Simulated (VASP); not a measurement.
Na$_{2}$S (antifluorite): the bulk modulus from VASP (plane waves, PAW) at several levels of theory. Static lattice, third-order Birch-Murnaghan fit over five volumes.

```csv
level,bulk modulus (GPa)
RPBE,25.4
AM05,27.5
PBE-D3(BJ),31.9
PBE-D4,29.3
optB88-vdW,29.8
rev-vdW-DF2,29.1
revTPSS,28.3
SCAN,34.2
r2SCAN,32.0
```

The cell of the RPBE run:

Space group Fm-3m (No. 225); a = b = c = 6.6797 Å, α = β = γ = 90.00°

```
atom  site  symmetry       x       y       z
----  ----  --------  ------  ------  ------
Na      8c      -43m  0.2500  0.2500  0.2500
S       4a      m-3m  0.0000  0.0000  0.0000
```
(The calculation used a cell of 3 atoms; values per cell refer to that cell.)

Only levels that ran to the end are used. Left out are those held back, those with too coarse a band path, GW runs whose mesh misses a band edge, hybrids' fits of cells that aren't cubic and levels without matching references; a question may draw on a part of the rest.

The compound is Na2S in the antifluorite structure.
